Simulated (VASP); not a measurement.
LaAs (space group Fm-3m): the measured cell of entry 1527913 of the Crystallography Open Database is

```xyz
2
Lattice="0.0000 3.0755 3.0755 3.0755 0.0000 3.0755 3.0755 3.0755 0.0000" Properties=species:S:1:pos:R:3 pbc="T T T"
As     0.0000     0.0000     0.0000
La     3.0755     3.0755     3.0755
```

These are PBE GGA with D3 dispersion (Becke-Johnson damping), VASP's PBE PAW potentials (set 64) (plane waves; VASP) values and carry that method's errors. Run with 400 eV cut-off, 12×12×12 Γ-centred mesh, tetrahedra with Blöchl corrections, potentials As La.

The calculation is for a static lattice at zero pressure; the measurement, whose temperature isn't given here, holds thermal and zero-point expansion. The entry's conditions were not checked, so it may have been measured under pressure.

Problem. How far does the relaxed conventional cell lie from the measured one?

Solution. 
|  | measured | computed | difference |
|---|---|---|---|
| a (Å) | 6.151 | 6.122 | -0.5 % |
| V (Å³/atom) | 29.09 | 28.69 | -1.4 % |

The structure comes from a measured LaAs entry (Fm-3m) of the Crystallography Open Database, whose conditions weren't checked. It was relaxed first. Symmetry was kept, so distortions that lower it aren't found.
